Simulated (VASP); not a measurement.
# CaTaO (an interface model) in VASP: relaxation of the atoms with LDA

Aim: the relaxation of the atoms of CaTaO (an interface model) with LDA.

Everything below comes from runs of VASP 6.6.1. Logs are shortened: lines on timing, memory, paths and dates and some standing lists are left out, and cuts for length are marked.

## (1) Starting point

The cell holds a interface, 12 atoms: a = 3.336 Å, b = 3.336 Å, c = 26.190 Å, α = 90.00°, β = 90.00°, γ = 90.00°.

The cell was built by a generator and needn't be a form met in nature.

## (2) Relaxation of the atoms, LDA

Input file INCAR:

```
PREC = Accurate ; ENCUT = 520
EDIFF = 1E-6 ; ISMEAR = 1
SIGMA = 0.1 ; LREAL = False
LASPH = True ; NELM = 120
ALGO = Fast ; ISIF = 2
LWAVE = False ; LCHARG = False
LDIPOL = True ; IDIPOL = 3
DIPOL = 0.5 0.5 0.470 ; IBRION = 2
NSW = 90 ; EDIFFG = -0.02
KPAR = 4
```

Input file KPOINTS:

```
regular mesh
0
Gamma
  10 10 1
```

Input file POSCAR:

```
CaTaO
1.0
    3.3359035100      0.0000000000      0.0000000000
    0.0000000000      3.3359035100      0.0000000000
    0.0000000000      0.0000000000     26.1895170200
Ca O Ta
4 4 4
Direct
    0.0000000000      0.0000000000      0.2290993000
    0.5000000000      0.5000000000      0.3191674000
    0.0000000000      0.0000000000      0.4092355000
    0.5000000000      0.5000000000      0.4993035900
    0.5000000000      0.5000000000      0.2290993000
    0.0000000000      0.0000000000      0.3191674000
    0.5000000000      0.5000000000      0.4092355000
    0.0000000000      0.0000000000      0.4993035900
    0.0000000000      0.0000000000      0.5909433100
    0.5000000000      0.5000000000      0.6509303700
    1.0000000000      0.0000000000      0.7109136400
    0.5000000000      0.5000000000      0.7709007000
```

Potentials or basis: VASP PAW LDA potentials, release 64 (Ca_sv, O, Ta_pv).

Run with:

```bash
cat potpaw_LDA.64/Ca_sv/POTCAR potpaw_LDA.64/O/POTCAR potpaw_LDA.64/Ta_pv/POTCAR > POTCAR
mpirun -np 4 vasp_std > vasp.out
```

OUTCAR:

```text
PREC = Accurate
   ENCUT = 520
   EDIFF = 1E-6
   ISMEAR = 1
   LREAL = False
   LASPH = True
   NELM = 120
   ISIF = 2
   IBRION = 2
   NSW = 90
   EDIFFG = -0.02

 ion  position               nearest neighbor table
   1  0.000  0.000  0.229-   5 2.36   5 2.36   5 2.36   5 2.36   6 2.36
   2  0.500  0.500  0.319-   6 2.36   6 2.36   6 2.36   6 2.36   5 2.36   7 2.36
   3  0.000  0.000  0.409-   8 2.36   7 2.36   7 2.36   7 2.36   7 2.36   6 2.36
   4  0.500  0.500  0.499-   7 2.36   8 2.36   8 2.36   8 2.36   8 2.36   9 3.37   9 3.37   9 3.37
                             9 3.37
   5  0.500  0.500  0.229-   1 2.36   1 2.36   1 2.36   1 2.36   2 2.36
   6  0.000  0.000  0.319-   2 2.36   2 2.36   2 2.36   2 2.36   1 2.36   3 2.36
   7  0.500  0.500  0.409-   4 2.36   3 2.36   3 2.36   3 2.36   3 2.36   2 2.36
   8  0.000  0.000  0.499-   3 2.36   4 2.36   4 2.36   4 2.36   4 2.36   9 2.40
   9  0.000  0.000  0.591-   8 2.40  10 2.83  10 2.83  10 2.83  10 2.83  11 3.14   4 3.37   4 3.37
                             4 3.37   4 3.37
  10  0.500  0.500  0.651-  11 2.83  11 2.83  11 2.83  11 2.83   9 2.83   9 2.83   9 2.83   9 2.83
                            12 3.14
  11  0.000  0.000  0.711-  10 2.83  10 2.83  10 2.83  10 2.83  12 2.83  12 2.83  12 2.83  12 2.83
                             9 3.14
  12  0.500  0.500  0.771-  11 2.83  11 2.83  11 2.83  11 2.83  10 3.14

  LATTYP: Found a simple tetragonal cell.
 ALAT       =     3.3359035100
 C/A-ratio  =     7.8508017218

  Lattice vectors:

 A1 = (   3.3359035100,   0.0000000000,   0.0000000000)
 A2 = (   0.0000000000,   3.3359035100,   0.0000000000)
 A3 = (   0.0000000000,   0.0000000000,  26.1895170200)

Analysis of symmetry for initial positions (statically):
=====================================================================
 Subroutine PRICEL returns:
 Original cell was already a primitive cell.

 Routine SETGRP: Setting up the symmetry group for a
 simple tetragonal supercell.

 Subroutine GETGRP returns: Found  8 space group operations
 (whereof  8 operations were pure point group operations)
 out of a pool of 16 trial point group operations.

The static configuration has the point symmetry C_4v.

Analysis of symmetry for dynamics (positions and initial velocities):
=====================================================================
 Subroutine PRICEL returns:
 Original cell was already a primitive cell.

 Routine SETGRP: Setting up the symmetry group for a
 simple tetragonal supercell.

 Subroutine GETGRP returns: Found  8 space group operations
 (whereof  8 operations were pure point group operations)
 out of a pool of 16 trial point group operations.

The dynamic configuration has the point symmetry C_4v.

 Subroutine INISYM returns: Found  8 space group operations
 (whereof  8 operations are pure point group operations),
 and found     1 'primitive' translations

----------------------------------------------------------------------------------------

                                     Primitive cell

  volume of cell :     291.4436

  direct lattice vectors                    reciprocal lattice vectors
     3.335903510  0.000000000  0.000000000     0.299768862  0.000000000  0.000000000
     0.000000000  3.335903510  0.000000000     0.000000000  0.299768862  0.000000000
     0.000000000  0.000000000 26.189517020     0.000000000  0.000000000  0.038183217

  length of vectors
     3.335903510  3.335903510 26.189517020     0.299768862  0.299768862  0.038183217

  position of ions in fractional coordinates (direct lattice)
     0.000000000  0.000000000  0.229099300
     0.500000000  0.500000000  0.319167400
     0.000000000  0.000000000  0.409235500
     0.500000000  0.500000000  0.499303590
     0.500000000  0.500000000  0.229099300
     0.000000000  0.000000000  0.319167400
     0.500000000  0.500000000  0.409235500
     0.000000000  0.000000000  0.499303590
     0.000000000  0.000000000  0.590943310
     0.500000000  0.500000000  0.650930370
     0.000000000  0.000000000  0.710913640
     0.500000000  0.500000000  0.770900700

  ion indices of the primitive-cell ions
   primitive index   ion index
                 1           1
                 2           2
                 3           3
                 4           4
                 5           5
                 6           6
                 7           7
                 8           8
                 9           9
                10          10
                11          11
                12          12

----------------------------------------------------------------------------------------

 KPOINTS: regular mesh

Automatic generation of k-mesh.
 Grid dimensions read from file:
 generate k-points for:   10   10    1

 Generating k-lattice:

  Cartesian coordinates                     Fractional coordinates (reciprocal lattice)
     0.029976886  0.000000000  0.000000000     0.100000000  0.000000000  0.000000000
     0.000000000  0.029976886  0.000000000     0.000000000  0.100000000  0.000000000
     0.000000000  0.000000000  0.038183217     0.000000000  0.000000000  1.000000000

  Length of vectors
     0.029976886  0.029976886  0.038183217

  Shift w.r.t. Gamma in fractional coordinates (k-lattice)
     0.000000000  0.000000000  0.000000000

 Subroutine IBZKPT returns following result:
 ===========================================

 Found     21 irreducible k-points:

 Following reciprocal coordinates:
            Coordinates               Weight
  0.000000  0.000000  0.000000      1.000000
  0.100000  0.000000  0.000000      4.000000
  0.200000  0.000000  0.000000      4.000000
  0.300000  0.000000  0.000000      4.000000
  0.400000  0.000000  0.000000      4.000000
  0.500000  0.000000  0.000000      2.000000
[... 13 lines left out ...]
  0.500000  0.400000  0.000000      4.000000
  0.500000  0.500000  0.000000      1.000000
   k-points           NKPTS =     21   k-points in BZ     NKDIM =     21   number of bands    NBANDS=     64
   number of dos      NEDOS =    301   number of ions     NIONS =     12
   total plane-waves  NPLWV = 153664
   dimension x,y,z NGX =    28 NGY =   28 NGZ =  196
   dimension x,y,z NGXF=    56 NGYF=   56 NGZF=  392
   ions per type =               4   4   4
   NGX,Y,Z   is equivalent  to a cutoff of  13.95, 13.95, 12.44 a.u.
   NGXF,Y,Z  is equivalent  to a cutoff of  27.91, 27.91, 24.88 a.u.
 SYSTEM =  unknown system
   PREC   = accura    normal or accurate (medium, high low for compatibility)
   ISTART =      0    job   : 0-new  1-cont  2-samecut
   ICHARG =      2    charge: 1-file 2-atom 10-const
   ISPIN  =      1    spin polarized calculation?
   LNONCOLLINEAR =      F non collinear calculations
   LSORBIT =      F    spin-orbit coupling
   LASPH  =      T    aspherical Exc in radial PAW
   ENCUT  =  520.0 eV  38.22 Ry    6.18 a.u.   6.20  6.20 48.70*2*pi/ulx,y,z
   NELM   =    120;   NELMIN=  2; NELMDL= -5     # of ELM steps
   EDIFF  = 0.1E-05   stopping-criterion for ELM
   LREAL  =      F    real-space projection
   EDIFFG = -.2E-01   stopping-criterion for IOM
   NSW    =     90    number of steps for IOM
   IBRION =      2    ionic relax: 0-MD 1-quasi-New 2-CG
   NFREE  =      1    steps in history (QN), initial steepest desc. (CG)
   ISIF   =      2    stress and relaxation
   ISYM   =      2    0-nonsym 1-usesym 2-fastsym
   POTIM  = 0.5000    time-step for ionic-motion
   TEBEG  =    0.0;   TEEND  =   0.0 temperature during run
   PSTRESS=    0.0 pullay stress
   NELECT =     108.0000    total number of electrons
   NUPDOWN=      -1.0000    fix difference up-down
   EMIN   =  10.00;   EMAX   =-10.00  energy-range for DOS
   EFERMI =   0.00;   METHOD = LEGACY
   ISMEAR =     1;   SIGMA  =   0.10  broadening in eV -4-tet -1-fermi 0-gaus
   EFERMI_NEDOS =   21; number of points for ismear=-14 and -15
   IALGO  =     68    algorithm
   IMIX   =      4    mixing-type and parameters
     AMIX     =   0.40;   BMIX     =  1.00
     AMIX_MAG =   1.60;   BMIX_MAG =  1.00
  volume/ion in A,a.u.               =      24.29       163.90
  Fermi-wavevector in a.u.,A,eV,Ry     =   1.175884  2.222099 18.812829  1.382704
  Thomas-Fermi vector in A             =   2.312257
   LORBIT       =      0    0 simple, 1 ext, 2 COOP (PROOUT), +10 PAW based schemes
   GGA     = CA    functional components
   LHFCALC =     F    Hartree Fock is set to
   AEXX    =    0.0000 exact exchange contribution
   IVDW    =     0    specifies the selected vdW correction
   LEPSILON=     F    determine dielectric tensor
   LRPA    =     F    only Hartree local field effects (RPA)
 conjugate gradient relaxation of ions
 non-spin polarized calculation
 RMM-DIIS sequential band-by-band and
 Methfessel and Paxton  Order N= 1 SIGMA  =   0.10
  energy-cutoff  :      520.00
  volume of cell :      291.44
 maximum number of plane-waves:      7944
 NGX is ok and might be reduce to    28
   NGX = 13   NGY = 13   NGZ = 97

 dipolmoment           0.000000      0.000000     -0.019663 electrons x Angstroem

--------------------------------------- Ionic step        1  -------------------------------------------

 number of electron     108.0000001 magnetization

 Free energy of the ion-electron system (eV)
  ---------------------------------------------------
  ext. energy  EPLUGINS =         0.00000000
  ---------------------------------------------------
  free energy    TOTEN  =      -103.97237975 eV

  energy without entropy =     -103.96697140  energy(sigma->0) =     -103.97057696

------------------------ aborting loop because EDIFF is reached ----------------------------------------

  FORCE on cell =-STRESS in cart. coord.  units (eV):
  Direction    XX          YY          ZZ          XY          YZ          ZX
  --------------------------------------------------------------------------------------
  -------------------------------------------------------------------------------------
  Total       -8.7668383     -8.7668383     -7.5782166      0.0000000      0.0000000     -0.0000000
  in kB      -48.1946831    -48.1946831    -41.6603720      0.0000000      0.0000000     -0.0000000
  external PRESSURE =     -46.0165794 kB  Pullay stress =       0.0000000 kB
[... 119 lines left out ...]
  FREE ENERGIE OF THE ION-ELECTRON SYSTEM (eV)
  ---------------------------------------------------
  free  energy   TOTEN  =      -104.1653261083 eV

  energy  without entropy=     -104.1705614329  energy(sigma->0) =     -104.16707122

[... ionic steps 4 to 17 ...]

--------------------------------------- Ionic step       18  -------------------------------------------

 number of electron     108.0000003 magnetization

------------------------ aborting loop because EDIFF is reached ----------------------------------------
[... 87 lines left out ...]
--------------------------------------- Ionic step       20  -------------------------------------------

 number of electron     108.0000002 magnetization

 dipolmoment           0.000000      0.000000      0.141368 electrons x Angstroem

 Free energy of the ion-electron system (eV)
  ---------------------------------------------------
  ext. energy  EPLUGINS =         0.00000000
  ---------------------------------------------------
  free energy    TOTEN  =      -104.37720386 eV

  energy without entropy =     -104.37559134  energy(sigma->0) =     -104.37666636

 E-fermi :   2.5532     XC(G=0):  -8.0035

 val. band max:        2.5463410144   @ k =   0.0000   0.0000   0.0000
 cond. band min:       2.5543033863   @ k =   0.0000   0.0000   0.0000
 fundamental gap:      0.0079623719
 Fermi energy:         2.5532470660

 k-point     1 :       0.0000    0.0000    0.0000
  band No.  band energies     occupation
      1     -37.9595      2.00000
      2     -37.7812      2.00000
      3     -37.4663      2.00000
      4     -37.4454      2.00000
      5     -31.8866      2.00000
      6     -31.8043      2.00000
[... 1396 lines left out ...]
     63       5.1923      0.00000
     64       5.7905      0.00000

------------------------ aborting loop because EDIFF is reached ----------------------------------------

 vacuum level on the upper side and lower side of the slab       (xc-potential included)         0.587        -1.655

  FORCE on cell =-STRESS in cart. coord.  units (eV):
  Direction    XX          YY          ZZ          XY          YZ          ZX
  --------------------------------------------------------------------------------------
  -------------------------------------------------------------------------------------
  Total       -2.9706036     -2.9706036     -0.0404534      0.0000000      0.0000000     -0.0000000
  in kB      -16.3305511    -16.3305511     -0.2223881      0.0000000      0.0000000     -0.0000000
  external PRESSURE =     -10.9611634 kB  Pullay stress =       0.0000000 kB
[... 27 lines left out ...]
  FREE ENERGIE OF THE ION-ELECTRON SYSTEM (eV)
  ---------------------------------------------------
  free  energy   TOTEN  =      -104.3772038646 eV

  energy  without entropy=     -104.3755913403  energy(sigma->0) =     -104.37666636

 reached required accuracy - stopping structural energy minimisation

 vacuum level on the upper side and lower side of the slab         5.911         3.625
```

Wall time 70 min (4 MPI ranks of Intel Xeon Platinum 8175M at 2.50GHz (Skylake/Cascade Lake), shared host); peak memory 0.54 GiB.

Results:

- Free energy: -104.3772 eV
- Energy gained by relaxing: 33.7 meV/atom
- Ionic steps: 20
- Largest force after relaxing: 0.012 eV/Å
- Band gap on the k mesh: none (metal or under the smearing width)

Forces in eV/Å, atoms in the order of the input:
```
Ca   0.000  0.000 -0.010
Ca   0.000  0.000 -0.009
Ca   0.000  0.000 -0.011
Ca   0.000  0.000  0.005
O    0.000  0.000  0.012
O    0.000  0.000  0.007
O    0.000  0.000 -0.008
O    0.000  0.000  0.006
Ta   0.000  0.000  0.002
Ta   0.000  0.000 -0.006
Ta   0.000  0.000  0.001
Ta   0.000  0.000  0.009
```

The path:
| step | energy change (eV) | largest force (eV/Å) | pressure (GPa) |
| --- | --- | --- | --- |
| 1 | 0.0000 | 1.2262 | -4.60 |
| 2 | -0.1513 | 0.7866 | -4.22 |
| 3 | -0.1929 | 1.2416 | -3.46 |
| 4 | -0.2015 | 0.7645 | -3.73 |
| 5 | -0.2562 | 0.6369 | -3.51 |
| 6 | -0.3230 | 0.3760 | -2.63 |
| 7 | -0.3483 | 0.1918 | -2.35 |
| 8 | -0.3486 | 0.2156 | -2.31 |
| 9 | -0.3639 | 0.1740 | -2.11 |
| 10 | -0.3669 | 0.2984 | -1.97 |
| 11 | -0.3786 | 0.1923 | -1.92 |
| 12 | -0.3839 | 0.2173 | -1.82 |
| 13 | -0.3922 | 0.1436 | -1.75 |
| 14 | -0.3940 | 0.2260 | -1.67 |
| 15 | -0.4006 | 0.1402 | -1.45 |
| 16 | -0.4021 | 0.1351 | -1.18 |
| 17 | -0.4024 | 0.1155 | -1.26 |
| 18 | -0.4046 | 0.0509 | -1.14 |
| 19 | -0.4046 | 0.0576 | -1.13 |
| 20 | -0.4048 | 0.0123 | -1.10 |

Final structure:
```
Ca O Ta
1.0
     3.33590    0.00000    0.00000
     0.00000    3.33590    0.00000
     0.00000    0.00000   26.18952
Ca O Ta
4 4 4
Direct
  0.00000 0.00000 0.23379
  0.50000 0.50000 0.32302
  0.00000 0.00000 0.41293
  0.50000 0.50000 0.50313
  0.50000 0.50000 0.23559
  0.00000 0.00000 0.32317
  0.50000 0.50000 0.41380
  0.00000 0.00000 0.50489
  0.00000 0.00000 0.58613
  0.50000 0.50000 0.64099
  0.00000 0.00000 0.70389
  0.50000 0.50000 0.75596
```

Levels at points of the mesh, in eV from the Fermi level:
```csv
k point,band 52,band 53,band 54,band 55,band 56,band 57
"(0.00, 0.00, 0.00)",-0.01,0.00,0.03,0.40,0.61,0.61
"(0.50, 0.00, 0.00)",-1.51,-0.14,-0.05,-0.02,0.39,1.91
"(0.50, 0.50, 0.00)",-1.31,-0.71,-0.71,0.29,0.29,1.15
```
